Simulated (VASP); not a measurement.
# TiOs2 (P4/nmm) in VASP: reference runs

Aim: a first look at TiOs2 with PBE, on the cell as given.

Everything below comes from runs of VASP 6.6.1. Logs are shortened: lines on timing, memory, paths and dates and some standing lists are left out, and cuts for length are marked.

### 1 The structure

It takes space group P4/nmm (No. 129, tetragonal). Conventional cell: a = 3.022 Å, b = 3.022 Å, c = 9.146 Å, α = 90.00°, β = 90.00°, γ = 90.00°. Ti (site symmetry 4mm) is surrounded by 5 Os at 2.40 to 2.54 Å. Around Os (site symmetry 4mm) lie 4 Ti at 2.40 Å and 4 Os at 2.58 Å. Os (site symmetry 4mm) is surrounded by 9 Os at 2.53 to 2.81 Å and 1 Ti at 2.54 Å.

The cell was built by a generator and needn't be a form met in nature.

### 2 Single point, PBE

INCAR

```
ALGO = Normal ; EDIFF = 1E-7
ENCUT = 520 ; GGA = PE
ISIF = 2 ; ISMEAR = -1
LASPH = T ; LCHARG = T
LELF = T ; LREAL = F
LVHAR = T ; LWAVE = F
NBANDS = 37 ; NELM = 100
PREC = Accurate ; SIGMA = 0.05
```

KPOINTS

```
k-points
0
Gamma
  9 9 3
```

POSCAR

```
TiOs2
1.0
    3.0219258000      0.0000000000      0.0000000000
    0.0000000000      3.0219258000      0.0000000000
    0.0000000000      0.0000000000      9.1458031700
Ti Os
2 4
Direct
    0.0000000000      0.5000000000      0.6478056900
    0.5000000000      0.0000000000      0.3521943100
    0.5000000000      0.0000000000      0.7668342600
    0.0000000000      0.5000000000      0.2331657400
    0.0000000000      0.5000000000      0.9256590600
    0.5000000000      0.0000000000      0.0743409400
```

Potentials or basis: VASP PAW PBE potentials, release 64 (Ti_sv, Os).

Run with:

```sh
> cat potpaw_PBE.64/Ti_sv/POTCAR potpaw_PBE.64/Os/POTCAR > POTCAR
> mpirun -np 1 vasp_std > vasp.out
```

OUTCAR:

```text
EDIFF = 1E-7
   ENCUT = 520
   GGA = PE
   ISIF = 2
   ISMEAR = -1
   LASPH = T
   LREAL = F
   NELM = 100
   PREC = Accurate

 ion  position               nearest neighbor table
   1  0.000  0.500  0.648-   3 2.40   3 2.40   3 2.40   3 2.40   5 2.54
   2  0.500  0.000  0.352-   4 2.40   4 2.40   4 2.40   4 2.40   6 2.54
   3  0.500  0.000  0.767-   1 2.40   1 2.40   1 2.40   1 2.40   5 2.58   5 2.58   5 2.58   5 2.58
                             6 2.81
   4  0.000  0.500  0.233-   2 2.40   2 2.40   2 2.40   2 2.40   6 2.58   6 2.58   6 2.58   6 2.58
                             5 2.81
   5  0.000  0.500  0.926-   6 2.53   6 2.53   6 2.53   6 2.53   1 2.54   3 2.58   3 2.58   3 2.58
                             3 2.58   4 2.81
   6  0.500  0.000  0.074-   5 2.53   5 2.53   5 2.53   5 2.53   2 2.54   4 2.58   4 2.58   4 2.58
                             4 2.58   3 2.81

  LATTYP: Found a simple tetragonal cell.
 ALAT       =     3.0219258000
 C/A-ratio  =     3.0264817124

  Lattice vectors:

 A1 = (   3.0219258000,   0.0000000000,   0.0000000000)
 A2 = (   0.0000000000,   3.0219258000,   0.0000000000)
 A3 = (   0.0000000000,   0.0000000000,   9.1458031700)

Analysis of symmetry for initial positions (statically):
=====================================================================
 Subroutine PRICEL returns:
 Original cell was already a primitive cell.

 Routine SETGRP: Setting up the symmetry group for a
 simple tetragonal supercell.

 Subroutine GETGRP returns: Found 16 space group operations
 (whereof  8 operations were pure point group operations)
 out of a pool of 16 trial point group operations.

The static configuration has the point symmetry D_2d.
 The point group associated with its full space group is D_4h.

Analysis of symmetry for dynamics (positions and initial velocities):
=====================================================================
 Subroutine PRICEL returns:
 Original cell was already a primitive cell.

 Routine SETGRP: Setting up the symmetry group for a
 simple tetragonal supercell.

 Subroutine GETGRP returns: Found 16 space group operations
 (whereof  8 operations were pure point group operations)
 out of a pool of 16 trial point group operations.

The dynamic configuration has the point symmetry D_2d.
 The point group associated with its full space group is D_4h.

 Subroutine INISYM returns: Found 16 space group operations
 (whereof  8 operations are pure point group operations),
 and found     1 'primitive' translations

----------------------------------------------------------------------------------------

                                     Primitive cell

  volume of cell :      83.5198

  direct lattice vectors                    reciprocal lattice vectors
     3.021925800  0.000000000  0.000000000     0.330914809  0.000000000  0.000000000
     0.000000000  3.021925800  0.000000000     0.000000000  0.330914809  0.000000000
     0.000000000  0.000000000  9.145803170     0.000000000  0.000000000  0.109339768

  length of vectors
     3.021925800  3.021925800  9.145803170     0.330914809  0.330914809  0.109339768

  position of ions in fractional coordinates (direct lattice)
     0.000000000  0.500000000  0.647805690
     0.500000000  0.000000000  0.352194310
     0.500000000  0.000000000  0.766834260
     0.000000000  0.500000000  0.233165740
     0.000000000  0.500000000  0.925659060
     0.500000000  0.000000000  0.074340940

  ion indices of the primitive-cell ions
   primitive index   ion index
                 1           1
                 2           2
                 3           3
                 4           4
                 5           5
                 6           6

----------------------------------------------------------------------------------------

 KPOINTS: k-points

Automatic generation of k-mesh.
 Grid dimensions read from file:
 generate k-points for:    9    9    3

 Generating k-lattice:

  Cartesian coordinates                     Fractional coordinates (reciprocal lattice)
     0.036768312  0.000000000  0.000000000     0.111111111  0.000000000  0.000000000
     0.000000000  0.036768312  0.000000000     0.000000000  0.111111111  0.000000000
     0.000000000  0.000000000  0.036446589     0.000000000  0.000000000  0.333333333

  Length of vectors
     0.036768312  0.036768312  0.036446589

  Shift w.r.t. Gamma in fractional coordinates (k-lattice)
     0.000000000  0.000000000  0.000000000

 Subroutine IBZKPT returns following result:
 ===========================================

 Found     30 irreducible k-points:

 Following reciprocal coordinates:
            Coordinates               Weight
  0.000000  0.000000  0.000000      1.000000
  0.111111  0.000000  0.000000      4.000000
  0.222222  0.000000  0.000000      4.000000
  0.333333  0.000000  0.000000      4.000000
  0.444444  0.000000  0.000000      4.000000
  0.111111  0.111111  0.000000      4.000000
[... 16 lines left out ...]
  0.333333  0.111111  0.333333     16.000000
  0.444444  0.111111  0.333333     16.000000
 [... further k-points ...]
   k-points           NKPTS =     30   k-points in BZ     NKDIM =     30   number of bands    NBANDS=     37
   number of dos      NEDOS =    301   number of ions     NIONS =      6
   total plane-waves  NPLWV =  40320
   dimension x,y,z NGX =    24 NGY =   24 NGZ =   70
   dimension x,y,z NGXF=    48 NGYF=   48 NGZF=  140
   ions per type =               2   4
   NGX,Y,Z   is equivalent  to a cutoff of  13.20, 13.20, 12.72 a.u.
   NGXF,Y,Z  is equivalent  to a cutoff of  26.41, 26.41, 25.45 a.u.
 SYSTEM =  unknown system
   PREC   = accura    normal or accurate (medium, high low for compatibility)
   ISTART =      0    job   : 0-new  1-cont  2-samecut
   ICHARG =      2    charge: 1-file 2-atom 10-const
   ISPIN  =      1    spin polarized calculation?
   LNONCOLLINEAR =      F non collinear calculations
   LSORBIT =      F    spin-orbit coupling
   LASPH  =      T    aspherical Exc in radial PAW
   ENCUT  =  520.0 eV  38.22 Ry    6.18 a.u.   5.62  5.62 17.01*2*pi/ulx,y,z
   NELM   =    100;   NELMIN=  2; NELMDL= -5     # of ELM steps
   EDIFF  = 0.1E-06   stopping-criterion for ELM
   LREAL  =      F    real-space projection
   EDIFFG = 0.1E-05   stopping-criterion for IOM
   NSW    =      0    number of steps for IOM
   IBRION =     -1    ionic relax: 0-MD 1-quasi-New 2-CG
   NFREE  =      0    steps in history (QN), initial steepest desc. (CG)
   ISIF   =      2    stress and relaxation
   ISYM   =      2    0-nonsym 1-usesym 2-fastsym
   POTIM  = 0.5000    time-step for ionic-motion
   TEBEG  =    0.0;   TEEND  =   0.0 temperature during run
   PSTRESS=    0.0 pullay stress
   NELECT =      56.0000    total number of electrons
   NUPDOWN=      -1.0000    fix difference up-down
   EMIN   =  10.00;   EMAX   =-10.00  energy-range for DOS
   EFERMI =   0.00;   METHOD = LEGACY
   ISMEAR =    -1;   SIGMA  =   0.05  broadening in eV -4-tet -1-fermi 0-gaus
   EFERMI_NEDOS =   21; number of points for ismear=-14 and -15
   IALGO  =     38    algorithm
   IMIX   =      4    mixing-type and parameters
     AMIX     =   0.40;   BMIX     =  1.00
     AMIX_MAG =   1.60;   BMIX_MAG =  1.00
  volume/ion in A,a.u.               =      13.92        93.94
  Fermi-wavevector in a.u.,A,eV,Ry     =   1.432873  2.707737 27.934461  2.053125
  Thomas-Fermi vector in A             =   2.552453
   LORBIT       =      0    0 simple, 1 ext, 2 COOP (PROOUT), +10 PAW based schemes
   GGA     = PE    functional components
[... 5 lines left out ...]
 non-spin polarized calculation
  energy-cutoff  :      520.00
  volume of cell :       83.52
 maximum number of plane-waves:      2263
 NGX is ok and might be reduce to    24
   NGX = 11   NGY = 11   NGZ = 35

 number of electron      56.0000000 magnetization

 Free energy of the ion-electron system (eV)
  ---------------------------------------------------
  ext. energy  EPLUGINS =         0.00000000
  ---------------------------------------------------
  free energy    TOTEN  =       -55.66524179 eV

  energy without entropy =      -55.61696575  energy(sigma->0) =      -55.64110377

 E-fermi :  10.2846     XC(G=0): -13.3695

 val. band max:       10.2814813257   @ k =   0.0000   0.0000   0.0000
 cond. band min:      10.2847803178   @ k =   0.4444   0.2222   0.3333
 fundamental gap:      0.0032989921
 Fermi energy:        10.2846268500

 k-point     1 :       0.0000    0.0000    0.0000
  band No.  band energies     occupation
      1     -46.4166      2.00000
      2     -46.4076      2.00000
      3     -22.8756      2.00000
      4     -22.8009      2.00000
      5     -22.5893      2.00000
      6     -22.5893      2.00000
[... 29 lines left out ...]
     36      11.6160      0.00000
     37      12.3791      0.00000

 k-point     2 :       0.1111    0.0000    0.0000
  band No.  band energies     occupation
      1     -46.4124      2.00000
      2     -46.4039      2.00000
      3     -22.8663      2.00000
      4     -22.7977      2.00000
      5     -22.6214      2.00000
      6     -22.6091      2.00000
[... 29 lines left out ...]
     36      12.2428      0.00000
     37      12.6106      0.00000

 k-point     3 :       0.2222    0.0000    0.0000
  band No.  band energies     occupation
      1     -46.4016      2.00000
      2     -46.3947      2.00000
      3     -22.8421      2.00000
      4     -22.7942      2.00000
      5     -22.6980      2.00000
      6     -22.6964      2.00000
[... 29 lines left out ...]
     36      12.3824      0.00000
     37      13.2759      0.00000

 k-point     4 :       0.3333    0.0000    0.0000
  band No.  band energies     occupation
      1     -46.3890      2.00000
      2     -46.3845      2.00000
      3     -22.8230      2.00000
      4     -22.8163      2.00000
      5     -22.7905      2.00000
      6     -22.7532      2.00000
[... 29 lines left out ...]
     36      12.5892      0.00000
     37      13.3442      0.00000
[... 683 lines left out ...]
      1     -46.3983      2.00000
      2     -46.3919      2.00000
      3     -22.8369      2.00000
      4     -22.7903      2.00000
      5     -22.6984      2.00000
      6     -22.6959      2.00000
[... 29 lines left out ...]
     36      12.6564      0.00000
     37      12.8679      0.00000

 k-point    23 :       0.3333    0.1111    0.3333
  band No.  band energies     occupation
      1     -46.3866      2.00000
      2     -46.3824      2.00000
      3     -22.8165      2.00000
      4     -22.8161      2.00000
      5     -22.7852      2.00000
      6     -22.7562      2.00000
[... 29 lines left out ...]
     36      12.5103      0.00000
     37      13.0942      0.00000

 k-point    24 :       0.4444    0.1111    0.3333
  band No.  band energies     occupation
      1     -46.3782      2.00000
      2     -46.3768      2.00000
      3     -22.8631      2.00000
      4     -22.8589      2.00000
      5     -22.7827      2.00000
      6     -22.7682      2.00000
[... 29 lines left out ...]
     36      12.8033      0.00000
     37      12.9217      0.00000

 [... further k-points ...]
[... 5 lines left out ...]
  --------------------------------------------------------------------------------------
  -------------------------------------------------------------------------------------
  Total       34.7497473     34.7497473     30.9819524      0.0000000      0.0000000      0.0000000
  in kB      666.6114817    666.6114817    594.3331048      0.0000000      0.0000000      0.0000000
  external PRESSURE =     642.5186894 kB  Pullay stress =       0.0000000 kB

 VOLUME and BASIS-vectors are now :
 -----------------------------------------------------------------------------
  energy-cutoff  :      520.00
  volume of cell :       83.52
      direct lattice vectors                 reciprocal lattice vectors
     3.021925800  0.000000000  0.000000000     0.330914809  0.000000000  0.000000000
     0.000000000  3.021925800  0.000000000     0.000000000  0.330914809  0.000000000
     0.000000000  0.000000000  9.145803170     0.000000000  0.000000000  0.109339768

 POSITION                                       TOTAL-FORCE (eV/Angst)
 -----------------------------------------------------------------------------------
      0.00000      1.51096      5.92470        -0.000000      0.000000     -5.739920
      1.51096      0.00000      3.22110        -0.000000      0.000000      5.739920
      1.51096      0.00000      7.01332        -0.000000      0.000000     -1.214024
      0.00000      1.51096      2.13249        -0.000000      0.000000      1.214024
      0.00000      1.51096      8.46590        -0.000000      0.000000      1.815773
      1.51096      0.00000      0.67991         0.000000     -0.000000     -1.815773
 -----------------------------------------------------------------------------------
    total drift:                                0.000000      0.000000      0.000000

  FREE ENERGIE OF THE ION-ELECTRON SYSTEM (eV)
  ---------------------------------------------------
  free  energy   TOTEN  =       -55.6652417925 eV

  energy  without entropy=      -55.6169657535  energy(sigma->0) =      -55.64110377
```

Wall time 82 s (1 thread of AMD EPYC 9R45 (Zen 5), shared host); peak memory 0.2 GiB.

Results:

* Free energy: -55.6652 eV
* Pressure: 64.3 GPa
* Largest force: 5.740 eV/Å
* Band gap on the k mesh: none (metal or under the smearing width)

Forces in eV/Å, atoms in the order of the input:
```
Ti   0.000  0.000 -5.740
Ti   0.000  0.000  5.740
Os   0.000  0.000 -1.214
Os   0.000  0.000  1.214
Os   0.000  0.000  1.816
Os   0.000  0.000 -1.816
```

Stress tensor (GPa, compression positive):
```
66.66  0.00  0.00
 0.00 66.66  0.00
 0.00  0.00 59.43
```

Caveat: the pressure on the cell as given is tens of GPa; forces of over 1 eV/Å show positions far from the minimum, so gaps and moduli don't describe the material at rest. Spin-orbit coupling is left out, which matters for the levels of Os.
